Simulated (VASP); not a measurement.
Set up this calculation in VASP 6.6.1, as the native input.

| Property | Result |
| --- | --- |
| Task | single point |
| Functional | PBE |
| Potentials or basis | VASP PAW PBE potentials, release 64 (Zr_sv, Bi_d, As) |
| Cutoff | 520 eV |
| k mesh | 6 × 6 × 10 |
| Occupations | gaussian, width 0.1 eV |
| Spin | no spin polarisation |
| Dipole correction | no |
| Further INCAR settings | ALGO = Fast; EDIFF = 1e-07; NBANDS = 40 |

The structure of Zr3BiAs2 lies in POSCAR:

```
Zr3BiAs2
1.0
    6.7186536800      0.0000000000      0.0000000000
   -3.3593268400      5.8185247661      0.0000000000
    0.0000000000      0.0000000000      3.7340880336
Zr Bi As
3 1 2
Direct
    0.5000000000      0.0000000000      0.5000000000
    0.5000000000      0.5000000000      0.5000000000
    0.0000000000      0.5000000000      0.5000000000
    0.0000000000      0.0000000000      0.0000000000
    0.6666666667      0.3333333333      0.0000000000
    0.3333333333      0.6666666667      0.0000000000
```

The cell was built by a generator and needn't be a form met in nature.

The cell isn't the ideal one: species swapped into the LaAl3Pd2 type (P6/mmm, No. 191).

These files were run (other wordings do the same):

INCAR

```
SYSTEM = Zr3BiAs2
  PREC = Accurate
  ENCUT = 520
  EDIFF = 1E-7
  ISMEAR = 0
  SIGMA = 0.1
  LREAL = .FALSE.
  LASPH = .TRUE.
  NELM = 100
  ALGO = Fast
  ISIF = 2
  LWAVE = .FALSE.
  LCHARG = .TRUE.
  GGA = PE
  LELF = .TRUE.
  LVHAR = .TRUE.
  NBANDS = 40
```

KPOINTS

```
regular mesh
0
G
  6 6 10
  0 0 0
```

Potentials or basis: VASP PAW PBE potentials, release 64 (Zr_sv, Bi_d, As).

Launch:

```console
$ cat potpaw_PBE.64/Zr_sv/POTCAR potpaw_PBE.64/Bi_d/POTCAR potpaw_PBE.64/As/POTCAR > POTCAR
$ mpirun -np 1 vasp_std > vasp.out
```

Results of the run:

| Property | Result |
| --- | --- |
| Pressure | 0.2 GPa |
| Band gap on the k mesh | none (metal or under the smearing width) |

Caveat: spin-orbit coupling is left out, which moves the levels of the heavy elements.

Wall time 16 min on 1 thread of Intel(R) Xeon(R) Platinum 8488C (Sapphire Rapids) (shared host), peak memory 0.39 GiB.
